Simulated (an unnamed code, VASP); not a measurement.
**Hf2CCl2 (Hf2CCl2 MXene monolayer): VASP beside the unnamed code**

One calculation is typed for both programs; each brings its own data sets. How far apart do they land? Of the first pair: The structure shown is the start of the unnamed-code relaxation below; VASP solves that cell, so the two are compared at the walk's first step.

Method: plane waves, with VASP 6.6.1 beside it; PBE with D3(BJ), in the unnamed code.

**1. The structure**

The cell holds 5 atoms: 2 Cl, 2 Hf and 1 C. Cell: a = 3.289 Å, b = 3.289 Å, c = 43.233 Å, α = 90.0°, β = 90.0°, γ = 120.0°. Vacuum lies along c.

**2. The unnamed code: relaxation, PBE with D3(BJ)**

The unnamed code runs on its default PAW (the set named soft_2) files.

The two programs are compared at the cell with which this relaxation starts, whose forces are those of its first step.

Contents of input.yaml:

```yaml
crystal:
  lattice:
    - [3.289, 0.0, 0.0]
    - [-1.6445, 2.848357553, 0.0]
    - [0.0, 0.0, 43.2328385146]
  atoms:
    - { symbol: Cl, position: [0.3333333333, 0.6666666667, 0.4290719887] }
    - { symbol: Hf, position: [0.6666666667, 0.3333333333, 0.4699822677] }
    - { symbol: C, position: [0.0, 0.0, 0.5] }
    - { symbol: Hf, position: [0.3333333333, 0.6666666667, 0.5300177323] }
    - { symbol: Cl, position: [0.6666666667, 0.3333333333, 0.5709280113] }
  periodic: [true, true, false]
kpoints:
  mp_grid: { grid: [12, 12, 1] }
hamiltonian:
  xc: pbe
  dispersion: d3bj
scf:
  occupations: { method: fermi_dirac, width: 0.05 }
  convergence: { dr2_threshold: 1.0e-09 }
relax:
  f_tol: 0.004
  max_steps: 90
  cell: {}
output:
  write_potential: true
  write_density: true
  volumetric_format: npy
```

Run with:

```
$ dft run input.yaml --threads 4 --pin off --max-ram 6144MiB --backend cpu --events-out ev --progress --plain --runs-dir out
```

Numbers of over 12 decimals in the logs are rounded to 6 here.

What it wrote:

```text
Warning: relax.cell: scf.convergence.dr2_threshold = 1e-9 eV is looser than the 1.92109318284e-10 eV advised for a relaxation that steers and ends on the stress (1e-10 eV for each atom of the cell: 5, times the square of relax.cell.stress_2d_tol = 0.05 N/m over 16.1 Å (the atoms' height at the walk's start and 5 Å past either face), 3.099e-2 GPa, over a crystal's default 0.05). What an SCF threshold leaves in a stress goes as its square root, and in the free energy as the threshold itself, and one threshold admits the most on a small cell: [figures from the program's tests cut] Set scf.convergence.dr2_threshold to 1.92109318284e-10 eV or tighter. [rest of the remark cut]
Engine: dft, x86_64-unknown-linux-gnu
Pseudopotentials: kind: paw
Pseudopotential: Cl, paw, valence charge 7, recommended cutoff 420 eV (normal), Cl.paw
Pseudopotential: Hf, paw, valence charge 26, recommended cutoff 420 eV (normal), Hf.paw
Pseudopotential: C, paw, valence charge 4, recommended cutoff 420 eV (normal), C.paw
Functional definition: PBE
  parameter kappa = 0.804
  parameter beta = 0.066725
  exchange = pbe_x(kappa = kappa, mu = beta*pi^2/3)
  correlation = pbe_c(beta = beta)
Crystal: 5 atoms, lattice volume = 405.016 Å³
Basis set: ecut = 420 eV, 8101 PW (Γ), exchange–correlation on 48×48×600 points (8 copies of the dense FFT grid, shifted against one another)
Bands: 42, of which v1, the nominal top of the filled ones, is band 35 counted from 1 (34 counted from 0)
Symmetry: 12 space group operations
Space group: P-3m1 (ITA 164), of the structure as read, at distance tolerance 7.4e-5 Å
k-points: 19 of 144
Non-local potential: Cl, projectors of the file, l = 0: 2, l = 1: 2, l = 2: 2
Non-local potential: Hf, projectors of the file, l = 0: 3, l = 1: 2, l = 2: 2, l = 3: 3
Non-local potential: C, projectors of the file, l = 0: 2, l = 1: 2, l = 2: 1
PAW form: soft (Blöchl's): semilocal exchange-correlation on the pseudo side does not see the compensation charge
PAW one-centre angular grid: Cl, 110 points (default); XC on 64 Gauss nodes
PAW one-centre angular grid: Hf, 590 points (default); XC on 64 Gauss nodes
PAW one-centre angular grid: C, 110 points (default); XC on 64 Gauss nodes
Initial density: superposition of atomic densities (neutral atoms: chi_scale 0, normalization atom), corrected by the library's trained network
Initial wavefunctions: pseudopotential atomic-orbital guess
Functional: x = pbe(κ = 0.804, μ = 0.219515), c = pbe(β = 0.066725)
SCF iter   1: F=—  HF=-33860.885708 eV  |F-HF|=—  |Δ(HF+E_count)|=         —  Δρ=2.13e-3  dr2=7.08e-2  ethr=1.77e-3  ⟨swp⟩=13.8  Hψ=5220  notcnv=0  defer=3
preconditioner: auto → LDOS  [insulator: Δε(μ)=0.141 eV  Ē_g=16.804 eV  σ=0.050 eV  W_gap=0.56  n_scr=28 (ndim 8)  ℏωp=15.0 eV  f_vac=0.783  D(μ)=1.47/eV (n_scr^D=10)  ε∞_Penn≈1.8  β→1.0]
SCF iter   2: F=—  HF=-33860.879905 eV  |F-HF|=—  |Δ(HF+E_count)|=   5.80e-3  Δρ=1.93e-3  dr2=2.61e-2  ethr=1.01e-4  ⟨swp⟩=4.1  Hψ=1963  notcnv=0  defer=31
SCF iter   3: F=—  HF=-33860.874486 eV  |F-HF|=—  |Δ(HF+E_count)|=   5.42e-3  Δρ=2.92e-4  dr2=7.67e-4  ethr=3.72e-5  ⟨swp⟩=3.0  Hψ=1325  notcnv=0  defer=31
SCF iter   4: F=—  HF=-33860.874494 eV  |F-HF|=—  |Δ(HF+E_count)|=   7.23e-6  Δρ=8.34e-5  dr2=3.35e-5  ethr=1.10e-6  ⟨swp⟩=3.3  Hψ=1871  notcnv=0  defer=31
SCF iter   5: F=—  HF=-33860.874524 eV  |F-HF|=—  |Δ(HF+E_count)|=   3.01e-5  Δρ=3.78e-5  dr2=3.28e-6  ethr=4.78e-8  ⟨swp⟩=3.3  Hψ=1874  notcnv=0  defer=31
SCF iter   6: F=—  HF=-33860.874314 eV  |F-HF|=—  |Δ(HF+E_count)|=   2.10e-4  Δρ=1.52e-5  dr2=9.22e-7  ethr=4.68e-9  ⟨swp⟩=3.6  Hψ=2091  notcnv=0  defer=31
SCF iter   7: F=—  HF=-33860.874314 eV  |F-HF|=—  |Δ(HF+E_count)|=   1.91e-7  Δρ=4.90e-6  dr2=6.67e-8  ethr=1.32e-9  ⟨swp⟩=3.5  Hψ=1931  notcnv=0  defer=31
SCF iter   8: F=—  HF=-33860.874314 eV  |F-HF|=—  |Δ(HF+E_count)|=   1.55e-7  Δρ=1.68e-6  dr2=7.69e-9  ethr=9.53e-11  ⟨swp⟩=3.3  Hψ=1891  notcnv=0  defer=31
SCF iter   9: F=-33860.874314 eV  HF=-33860.874314 eV  |F-HF|=4.07e-9  |Δ(HF+E_count)|=   4.25e-8  Δρ=3.43e-7  dr2=2.90e-10  ethr=1.43e-12  ⟨swp⟩=16.5  Hψ=8945  notcnv=0
SCF 1 converged in 9 iterations: F = -33860.874314 eV  dr2 = 2.90e-10
  greatest PAW one-centre occupation: 0.998 electrons in one spin orbital (limit 2), on the Hf atom at site 3 (counted from 0), in its partial waves of l = 0
[...]
SCF iter   6: F=—  HF=-33861.176426 eV  |F-HF|=—  |Δ(HF+E_count)|=   7.79e-9  Δρ=4.69e-7  dr2=1.08e-9  ethr=1.43e-12  ⟨swp⟩=12.9  Hψ=7435  notcnv=0
SCF iter   7: F=-33861.176426 eV  HF=-33861.176426 eV  |F-HF|=1.60e-10  |Δ(HF+E_count)|=  2.18e-11  Δρ=1.12e-7  dr2=6.31e-11  ethr=1.43e-12  ⟨swp⟩=11.0  Hψ=6345  notcnv=0
SCF 6 converged in 7 iterations: F = -33861.176426 eV  dr2 = 6.31e-11
relax step   6: F+E_penalty+E_count = -33861.17642589 eV  Δ(F+E_penalty+E_count) = -2.060e-5 eV  max|allowed force component| = 2.243e-4 eV/Å  Δτ_max = 0.0009 Å  P = -0.001 N/m  Ω = 427.379 Å³  energy of the carried Pulay correction = -2.513e-3 eV  fix = [c, alpha, beta]  reactions: c -0.000 N/m  (7 SCF iters, accepted)
Initial wavefunctions: pseudopotential atomic-orbital guess (no wavefunctions were taken with the density)
iter 1 solved again at ethr=2.49e-7 eV; its pass at ethr=3.10e-3 eV (dr2=1.74e-4 eV) is discarded
SCF iter   1: F=—  HF=-33861.180055 eV  |F-HF|=—  |Δ(HF+E_count)|=         —  Δρ=6.79e-5  dr2=3.79e-6  ethr=2.49e-7  ⟨swp⟩=6.3  Hψ=8913  notcnv=0
preconditioner: auto → LDOS  [insulator: Δε(μ)=0.226 eV  Ē_g=16.790 eV  σ=0.050 eV  W_gap=0.69  n_scr=26 (ndim 8)  ℏωp=14.6 eV  f_vac=0.789  D(μ)=0.78/eV (n_scr^D=6)  ε∞_Penn≈1.8  β→1.0]
SCF iter   2: F=—  HF=-33861.179913 eV  |F-HF|=—  |Δ(HF+E_count)|=   1.42e-4  Δρ=4.41e-5  dr2=1.01e-5  ethr=5.41e-9  ⟨swp⟩=4.3  Hψ=2574  notcnv=0
SCF iter   3: F=—  HF=-33861.179906 eV  |F-HF|=—  |Δ(HF+E_count)|=   6.59e-6  Δρ=1.23e-5  dr2=9.80e-7  ethr=5.41e-9  ⟨swp⟩=3.3  Hψ=1901  notcnv=0
SCF iter   4: F=—  HF=-33861.179906 eV  |F-HF|=—  |Δ(HF+E_count)|=   2.20e-7  Δρ=3.04e-6  dr2=4.35e-8  ethr=1.40e-9  ⟨swp⟩=3.2  Hψ=1815  notcnv=0
SCF iter   5: F=—  HF=-33861.179906 eV  |F-HF|=—  |Δ(HF+E_count)|=   2.92e-8  Δρ=7.29e-7  dr2=1.21e-9  ethr=6.22e-11  ⟨swp⟩=3.2  Hψ=1863  notcnv=0
SCF iter   6: F=-33861.179906 eV  HF=-33861.179906 eV  |F-HF|=4.98e-9  |Δ(HF+E_count)|=   4.06e-8  Δρ=1.99e-7  dr2=8.94e-11  ethr=1.43e-12  ⟨swp⟩=18.6  Hψ=7893  notcnv=0
SCF 7 converged in 6 iterations: F = -33861.179906 eV  dr2 = 8.94e-11
relax step   7: F+E_penalty+E_count = -33861.17990602 eV  Δ(F+E_penalty+E_count) = -3.480e-3 eV  max|allowed force component| = 2.347e-3 eV/Å  Δτ_max = 0.0000 Å  P = +0.047 N/m  Ω = 427.379 Å³  fix = [c, alpha, beta]  reactions: c +0.000 N/m  stress off target by 4.72e-2 N/m on what of the cell is left free  SCF on the basis re-selected at this cell (its energy is not comparable with the rows above)  (6 SCF iters)
basis re-selected at this cell: Δ(F+E_penalty+E_count) = -3.480e-3 eV, ΔP = +0.048 N/m vs the last step (what re-selecting the basis moved, of the pressure what is left beyond the Pulay correction that the steps carried, after the strain that the cell walked since its last selection, with what the two solves' SCF thresholds leave and, on support functions, any second-order correction that the steps lacked; it is no m [...]
WARN: The output density's exchange-correlation potential varies sharply where the density is thin. Do not read a vacuum level from v_tot or v_xc, or from such a field of the output density. On a cell that repeats whose density bears no net charge and no dipole along the vacuum's axis use v_es (v_loc + v_h of the components); under efield.dipole_correction with no amplitude use v_es + v_field, which holds any externa [...]
SCF converged after 6 iterations
Free energy (F): -33861.179906 eV
Harris-Foulkes:  -33861.179906 eV  (|F-HF|=4.98e-9)
Internal energy: -33861.173135 eV  (E = F + TS)
E sigma→0 (E₀):  -33861.176521 eV
Entropy (-TS):   -0.006771 eV (-1.354 meV/atom)
Fermi energy:    -3.884114 eV
--- Per-component energies (eV) ---
  E_band       = -1432.736859
  E_kinetic    = 1261.380339
  E_local      = -407396.607918  (includes V_loc(G=0)·N_el)
  E_nonlocal   = -2404.483083
  E_hartree    = 202549.162849
  E_xc         = -864.518675
  E_vxc        = -839.233735  (∫ρ·V_xc dr)
  E_paw        = -15272.020157  (= ΣΔE_a)
  E_vpaw       = 2847.879978  (= ΣTr[D̂ρ^β])
  E_aug_tail   = 0.000186  (compensation charges beyond the density's cutoff)
  E_ewald      = 188267.215939
  E_disp       = -1.302615  (pairwise vdW)
  E_smearing   = -0.006771  (= −TS)
  E_closure    = -0.000000  (closes the sum)
  Σ components = -33861.179906   (vs F -33861.179906, Δ=0.00e0)
--- Forces (eV/Å), atoms counted from 1 ---
  atom   1  Cl     0.00000000     0.00000000     0.00013559
  atom   2  Hf    -0.00000000    -0.00000000     0.00234705
  atom   3  C      0.00000000     0.00000000     0.00000000
  atom   4  Hf     0.00000000     0.00000000    -0.00234705
  atom   5  Cl    -0.00000000    -0.00000000    -0.00013559
  max |Σ_I F_I| component: 1.63e-19 eV/Å
--- 2D stress c σ (N/m, compression-positive) ---
        0.047154      -0.000000      -0.000000
        0.000000       0.047154      -0.000000
       -0.000000      -0.000000       0.000000
  P = ½ c Tr σ = 0.0472 N/m
--- Band table (eV; the first three rows and the last of 19) ---
  k-point 0: bands = [... 31 lower, -7.9832, -6.8558, -6.8558, -3.8165, -3.8165, -3.2210, -1.8252, -1.3322, ... 3 higher]
  k-point 1: bands = [... 31 lower, -7.8835, -7.1716, -6.9361, -4.0635, -3.6520, -3.1636, -1.6952, -1.3296, ... 3 higher]
  k-point 2: bands = [... 31 lower, -7.8285, -7.6651, -7.0813, -4.6432, -3.2041, -3.0061, -1.8930, -1.2229, ... 3 higher]
  k-point 18: bands = [... 31 lower, -8.2687, -8.2687, -7.2170, -3.3387, -2.9078, -2.9078, -1.0560, -0.3354, ... 3 higher]
  the weakly bound empty levels are not read free of the cell's end (no_gap_told)
--- Relaxed structure (6 steps of the walk, 6 accepted, 1 SCFs on fresh bases) ---
  F+E_penalty+E_count = -33861.17990602 eV   max|allowed force component| = 2.347e-3 eV/Å   (the final SCF, on the basis selected at the relaxed cell)
  cell:  # Å, volume = 427.3788 Å³
    - [3.378581, 0.0, 0]
    - [-1.689290, 2.925937, 0]
    - [0, 0, 43.2328385146]
  atoms:
    - { symbol: Cl, position: [0.333333, 0.666667, 0.431557] }
    - { symbol: Hf, position: [0.666667, 0.333333, 0.472940] }
    - { symbol: C, position: [0, 0, 0.5] }
    - { symbol: Hf, position: [0.333333, 0.666667, 0.527060] }
    - { symbol: Cl, position: [0.666667, 0.333333, 0.568443] }
```

Elapsed: 50 s, on 4 threads of Intel Xeon Platinum 8259CL at 2.50GHz (Skylake/Cascade Lake), shared host; peak memory 1.1 GiB.

**3. VASP: single point, PBE with D3(BJ), start cell, pair 1**

The same cell, functional, mesh and smearing now go to VASP, with its own data sets.

Lines of VASP's logs that name or quote its potential files are left out.

Contents of INCAR:

```
SYSTEM = Hf2CCl2
PREC = Accurate
ENCUT = 520
EDIFF = 1E-06
NELM = 120
ISMEAR = -1
SIGMA = 0.05
LREAL = .FALSE.
ALGO = Normal
GGA = PE
IVDW = 12
NBANDS = 25
LASPH = .TRUE.
LORBIT = 11
LWAVE = .FALSE.
LCHARG = .FALSE.
ISIF = 2
LDIPOL = .TRUE.
IDIPOL = 3
DIPOL = 0.5 0.5 0.5
LVHAR = .TRUE.
GGA_COMPAT = .FALSE.
NELMDL = -8
KPAR = 2
```

Contents of POSCAR:

```
Hf2CCl2
1.0
    3.2890000000      0.0000000000      0.0000000000
   -1.6445000000      2.8483580000      0.0000000000
    0.0000000000      0.0000000000     43.2328390000
Cl Hf C
2 2 1
Direct
    0.3333333333      0.6666666667      0.4290719839
    0.6666666667      0.3333333333      0.5709280161
    0.6666666667      0.3333333333      0.4699822628
    0.3333333333      0.6666666667      0.5300177372
    0.0000000000      0.0000000000      0.5000000000
```

Contents of KPOINTS:

```
Automatic mesh
0
Gamma
12 12 1
0 0 0
```

The projector-augmented-wave data sets are Cl, Hf_pv and C (PBE family, release 64).

Run with:

```
$ mpirun -np 2 vasp_std
```

What it wrote:

```text
[banner, memory and clock lines left out]
running    2 mpi-ranks, on    1 nodes
 distrk:  each k-point on    1 cores,    2 groups
 distr:  one band on    1 cores,    1 groups

 POSCAR found type information on POSCAR ClHfC
 POSCAR found :  3 types and       5 ions
 LDA part: xc-table for (Slater+PW92), standard interpolation
 POSCAR, INCAR and KPOINTS ok, starting setup
 FFT: planning ... GRIDC
 FFT: planning ... GRID_SOFT
 FFT: planning ... GRID
 WAVECAR not read
 entering main loop
       N       E                     dE             d eps       ncg     rms          rms(c)
DAV:   1     0.256528923841E+03    0.25653E+03   -0.17078E+04  1254   0.113E+03
DAV:   2    -0.975751307136E+01   -0.26629E+03   -0.26043E+03  1441   0.228E+02
DAV:   3    -0.445377494949E+02   -0.34780E+02   -0.34588E+02  1186   0.800E+01
DAV:   4    -0.454795502527E+02   -0.94180E+00   -0.93844E+00  1339   0.153E+01
DAV:   5    -0.455015660819E+02   -0.22016E-01   -0.22003E-01  1268   0.221E+00
DAV:   6    -0.455026044974E+02   -0.10384E-02   -0.10382E-02  1356   0.482E-01
DAV:   7    -0.455026508111E+02   -0.46314E-04   -0.46305E-04  1268   0.932E-02
DAV:   8    -0.455026535210E+02   -0.27099E-05   -0.27099E-05  1244   0.226E-02    0.716E+01
DAV:   9    -0.397551004976E+02    0.57476E+01   -0.26224E+01  1113   0.243E+01    0.476E+01
DAV:  10    -0.397631976518E+02   -0.80972E-02   -0.32026E+00  1274   0.927E+00    0.540E+00
DAV:  11    -0.397433894105E+02    0.19808E-01   -0.16975E-01  1250   0.220E+00    0.183E+00
DAV:  12    -0.397362400248E+02    0.71494E-02   -0.28449E-02  1284   0.877E-01    0.874E-01
DAV:  13    -0.397357543491E+02    0.48568E-03   -0.67699E-03  1284   0.409E-01    0.372E-01
DAV:  14    -0.397355451023E+02    0.20925E-03   -0.84431E-04  1284   0.140E-01    0.297E-01
[...]
DAV:  19    -0.397366944468E+02   -0.41074E-04   -0.66009E-06  1132   0.100E-02    0.242E-02
DAV:  20    -0.397368006853E+02   -0.10624E-03   -0.70078E-06  1056   0.871E-03    0.356E-03
DAV:  21    -0.397368299005E+02   -0.29215E-04   -0.12107E-06   988   0.340E-03    0.178E-03
DAV:  22    -0.397368840856E+02   -0.54185E-04   -0.18054E-06   929   0.312E-03    0.279E-03
DAV:  23    -0.397368973858E+02   -0.13300E-04   -0.22313E-07   916   0.143E-03    0.213E-03
DAV:  24    -0.397369056074E+02   -0.82216E-05   -0.25350E-07   872   0.105E-03    0.924E-04
DAV:  25    -0.397369084046E+02   -0.27973E-05   -0.81908E-08   866   0.700E-04    0.261E-04
DAV:  26    -0.397369093733E+02   -0.96867E-06   -0.20254E-08   800   0.399E-04
   1 F= -.41078259E+02 E0= -.41072112E+02  d E =-.122952E-01
```

Parts of OUTCAR (step 3):

```text
ion  position               nearest neighbor table
   1  0.333  0.667  0.429-   3 2.60   3 2.60   3 2.60
   2  0.667  0.333  0.571-   4 2.60   4 2.60   4 2.60
   3  0.667  0.333  0.470-   5 2.30   5 2.30   5 2.30   1 2.60   1 2.60   1 2.60   4 3.22   4 3.22
                             4 3.22
   4  0.333  0.667  0.530-   5 2.30   5 2.30   5 2.30   2 2.60   2 2.60   2 2.60   3 3.22   3 3.22
                             3 3.22
   5  0.000  0.000  0.500-   3 2.30   4 2.30   3 2.30   4 2.30   3 2.30   4 2.30

  LATTYP: Found a hexagonal cell.
 ALAT       =     3.2890000000
 C/A-ratio  =    13.1446758893

 Subroutine GETGRP returns: Found 12 space group operations
 (whereof 12 operations were pure point group operations)

The static configuration has the point symmetry D_3d.

 Found     19 irreducible k-points:

   k-points           NKPTS =     19   k-points in BZ     NKDIM =     19   number of bands    NBANDS=     25

   dimension x,y,z NGX =    24 NGY =   24 NGZ =  324
   dimension x,y,z NGXF=    48 NGYF=   48 NGZF=  648

   ENCUT  =  520.0 eV  38.22 Ry    6.18 a.u.   6.12  6.12 80.38*2*pi/ulx,y,z

   NELECT =      38.0000    total number of electrons

 k-points in reciprocal lattice and weights: Automatic mesh
   0.00000000  0.00000000  0.00000000       0.007
   0.08333333  0.00000000  0.00000000       0.042
   0.16666667  0.00000000  0.00000000       0.042
   0.25000000  0.00000000  0.00000000       0.042
   0.33333333  0.00000000  0.00000000       0.042
   0.41666667  0.00000000  0.00000000       0.042
   0.50000000  0.00000000  0.00000000       0.021
   0.08333333  0.08333333  0.00000000       0.042
   0.16666667  0.08333333  0.00000000       0.083
[...]
0.33333333  0.25000000  0.00000000       0.083
   0.33333333  0.33333333  0.00000000       0.014

 dipolmoment           0.000000      0.000000      0.000000 electrons x Angstroem

 average (electrostatic) potential at core
       1 -99.4480       2 -99.4480       3 -44.4073       4 -44.4073       5 -56.1037

 E-fermi :  -1.4622

 k-point     1 :       0.0000    0.0000    0.0000
  band No.  band energies     occupation
    ...
     15      -5.9971      2.00000
     16      -5.7375      2.00000
     17      -3.9992      2.00000
     18      -3.9992      2.00000
     19      -1.7783      1.99642
     20      -0.9920      0.00016
     21      -0.9920      0.00016
     22       0.6335      0.00000
     23       1.0164      0.00000
     24       1.0216      0.00000
    ...

 k-point     2 :       0.0833    0.0000    0.0000
  band No.  band energies     occupation
    ...
     15      -6.0467      2.00000
     16      -5.6141      2.00000
     17      -4.3334      2.00000
     18      -4.0677      2.00000
     19      -1.7161      1.98762
     20      -1.2396      0.02305
     21      -0.8197      0.00001
     22       0.6407      0.00000
     23       0.8811      0.00000
     24       0.9802      0.00000
    ...

 k-point     3 :       0.1667    0.0000    0.0000
  band No.  band energies     occupation
    ...
     15      -6.1839      2.00000
     16      -5.5602      2.00000
     17      -4.9248      2.00000
     18      -4.1864      2.00000
     19      -2.1449      2.00000
     20      -1.1157      0.00196
     21      -0.3357      0.00000
     22       0.3319      0.00000
     23       0.7547      0.00000
     24       1.0957      0.00000
    ...

 Edisp (eV)   -1.34135

  Total       1.26836     1.26836    -3.19425    -0.00000     0.00000     0.00000
  in kB       5.01743     5.01743   -12.63591    -0.00000     0.00000     0.00000
  external pressure =       -0.87 kB  Pullay stress =        0.00 kB

  energy-cutoff  :      520.00
  volume of cell :      405.02
      direct lattice vectors                 reciprocal lattice vectors
     3.289000000  0.000000000  0.000000000     0.304043782  0.175539732  0.000000000
    -1.644500000  2.848358000  0.000000000     0.000000000  0.351079464  0.000000000
     0.000000000  0.000000000 43.232839000     0.000000000  0.000000000  0.023130565

 POSITION                                       TOTAL-FORCE (eV/Angst)
 -----------------------------------------------------------------------------------
     -0.00000      1.89891     18.55000         0.000000     -0.000000     -0.381320
      1.64450      0.94945     24.68284        -0.000000      0.000000      0.381320
      1.64450      0.94945     20.31867         0.000000      0.000000      2.117755
     -0.00000      1.89891     22.91417         0.000000     -0.000000     -2.117755
      0.00000      0.00000     21.61642         0.000000     -0.000000     -0.000000
 -----------------------------------------------------------------------------------
    total drift:                                0.000000      0.000000     -0.000000

  FREE ENERGIE OF THE ION-ELECTRON SYSTEM (eV)
  ---------------------------------------------------
  free  energy   TOTEN  =       -41.0782592891 eV

  energy  without entropy=      -41.0659640953  energy(sigma->0) =      -41.07211169

 vacuum level on the upper side and lower side of the slab         2.110         2.110

 total charge
# of ion       s       p       d       tot
------------------------------------------
    1        1.602   3.561   0.000   5.164
    2        1.602   3.561   0.000   5.164
    3        0.289   6.483   1.714   8.485
    4        0.289   6.483   1.714   8.485
    5        0.861   1.523   0.000   2.384
--------------------------------------------------
tot          4.643  21.611   3.427  29.682

[... 3 further parts left out ...]
```

Harder data sets than Hf_pv exist (the GW ones), and pressures, volumes and forces can shift noticeably with them.

(Continued in part 2 of 2.)

[Lines on the potential files, build, host, timing and source positions are cut from VASP's logs without a mark.]

[Logs are printed without paths, hosts, clocks, repeated set-up lines and the standing remarks that a program may print on its own settings, such as how far it seeks lower states.]

[Hosts, paths, dates, database ids (printed as entryN), source tags and the programs' standing remarks are cut or masked in the printed files.]

[VASP runs that did not converge can be left out without a line of their own.]
